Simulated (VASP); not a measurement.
Computed with PBE GGA, VASP's PBE PAW potentials (set 64) (plane waves; VASP 6.6.1).

VASP ran on this input.

KPOINTS:
```
Automatic mesh
0
Gamma
 13 13 13
0 0 0
```

POSCAR:
```
Au
1
    0.0000000000     2.1169300000     2.1169300000
    2.1169300000     0.0000000000     2.1169300000
    2.1169300000     2.1169300000     0.0000000000
Au
1
Direct
  0.0000000000   0.0000000000   0.0000000000
```

INCAR:
```
LASPH  =  T
PREC  =  Accurate
EDIFF  =  1E-6   ! SCF stop (eV)
GGA  =  PE   ! PBE
LREAL  =  F   ! projection in real space or not
ENCUT  =  300
LMAXMIX  =  6   ! l cut-off of mixed one-centre charges
ISMEAR  =  0   ! Gaussian
LWAVE  =  F
LCHARG  =  F
ISIF  =  2   ! forces and stress, cell fixed
SIGMA  =  0.136   ! width (eV)
ALGO  =  Normal
NELM  =  100   ! most electronic steps
SYSTEM  =  Au
```

POTCAR, in this order: Au (PBE.64 set). Program: vasp_std.

The resulting files:

### OSZICAR
```
       N       E                     dE             d eps       ncg     rms          rms(c)
DAV:   1     0.195619095309E+02    0.19562E+02   -0.42448E+03  2016   0.664E+02
DAV:   2    -0.333516849644E+01   -0.22897E+02   -0.21606E+02  1570   0.137E+02
DAV:   3    -0.346117535318E+01   -0.12601E+00   -0.12571E+00  1867   0.101E+01
DAV:   4    -0.346152825945E+01   -0.35291E-03   -0.35290E-03  1712   0.535E-01
DAV:   5    -0.346153057573E+01   -0.23163E-05   -0.23161E-05  1770   0.433E-02    0.673E+00
DAV:   6    -0.321991093623E+01    0.24162E+00   -0.88169E-01  1543   0.889E+00    0.459E+00
DAV:   7    -0.320765048235E+01    0.12260E-01   -0.46540E-02  1621   0.202E+00    0.248E+00
DAV:   8    -0.320594715966E+01    0.17033E-02   -0.78072E-04  1583   0.275E-01    0.193E-01
DAV:   9    -0.320594152417E+01    0.56355E-05   -0.58845E-06  1685   0.260E-02    0.378E-02
DAV:  10    -0.320594769960E+01   -0.61754E-05   -0.30000E-06  1648   0.202E-02    0.638E-03
DAV:  11    -0.320594759333E+01    0.10627E-06   -0.31526E-08   776   0.168E-03
   1 F= -.32059476E+01 E0= -.32040253E+01  d E =-.384451E-02
```

### OUTCAR
```
------------------------ aborting loop because EDIFF is reached ----------------------------------------
  FORCE on cell =-STRESS in cart. coord.  units (eV):
  Direction    XX          YY          ZZ          XY          YZ          ZX
  --------------------------------------------------------------------------------------
  Total       -0.8606058     -0.8606058     -0.8606058      0.0000000      0.0000000      0.0000000
  in kB      -72.6717077    -72.6717077    -72.6717077      0.0000000      0.0000000      0.0000000
  external PRESSURE =     -72.6717077 kB  Pullay stress =       0.0000000 kB
  volume of cell :       18.97
      direct lattice vectors                 reciprocal lattice vectors
     0.000000000  2.116930000  2.116930000    -0.236191088  0.236191088  0.236191088
     2.116930000  0.000000000  2.116930000     0.236191088 -0.236191088  0.236191088
     2.116930000  2.116930000  0.000000000     0.236191088  0.236191088 -0.236191088
 POSITION                                       TOTAL-FORCE (eV/Angst)
 -----------------------------------------------------------------------------------
      0.00000      0.00000      0.00000         0.000000      0.000000      0.000000
 -----------------------------------------------------------------------------------
    total drift:                                0.000000     -0.000000     -0.000000
  FREE ENERGIE OF THE ION-ELECTRON SYSTEM (eV)
  ---------------------------------------------------
  free  energy   TOTEN  =        -3.2059475933 eV

  energy  without entropy=       -3.2021030802  energy(sigma->0) =       -3.20402534
```
(Selected blocks of OUTCAR.)

**OUTCAR**
```
 val. band max:        7.8374446732   @ k =   0.4615   0.3077   0.0000

 cond. band min:       7.9522071990   @ k =  -0.4615   0.0769   0.0000


 Fermi energy:         7.9180417381

 k-point     1 :       0.0000    0.0000    0.0000
  band No.  band energies     occupation
      1      -0.9913      2.00000
      2       3.6342      2.00000
      3       3.6342      2.00000
      4       3.6342      2.00000
      5       4.8853      2.00000
      6       4.8853      2.00000
      7      22.4026      0.00000
      8      25.7782      0.00000
      9      25.7782      0.00000

 k-point     2 :       0.0769    0.0000    0.0000
  band No.  band energies     occupation
      1      -0.8044      2.00000
      2       3.5820      2.00000
      3       3.6928      2.00000
      4       3.6928      2.00000
      5       4.8617      2.00000
      6       4.8617      2.00000
      7      22.5686      0.00000
      8      24.5269      0.00000
      9      25.9540      0.00000

 k-point     3 :       0.1538    0.0000    0.0000
  band No.  band energies     occupation
      1      -0.2729      2.00000
      2       3.4766      2.00000
      3       3.8216      2.00000
      4       3.8216      2.00000
      5       4.8422      2.00000
      6       4.8422      2.00000
      7      21.7600      0.00000
      8      23.3034      0.00000
      9      26.3754      0.00000

 k-point     4 :       0.2308    0.0000    0.0000
  band No.  band energies     occupation
      1       0.4764      2.00000
      2       3.4940      2.00000
      3       3.8793      2.00000
      4       3.8793      2.00000
      5       4.9677      2.00000
      6       4.9677      2.00000
      7      18.9891      0.00000
      8      23.3355      0.00000
      9      26.5672      0.00000

 k-point     5 :       0.3077    0.0000    0.0000
  band No.  band energies     occupation
      1       1.1117      2.00000
      2       3.8042      2.00000
      3       3.8042      2.00000
...
```

At this cut-off the stress carries a Pulay error, which pulls relaxed volumes low. Unless said otherwise, spin-orbit coupling is left out, though it shifts the bands of the heavy elements here.

The structure is fcc gold from a computed database's entry, with the cell scaled up; how it stands against other phases isn't given here. The cell is stretched past its equilibrium volume and held fixed, hence the large negative pressure. Gold is a metal: the space between the printed band edges comes from the finite k-mesh and is no band gap.
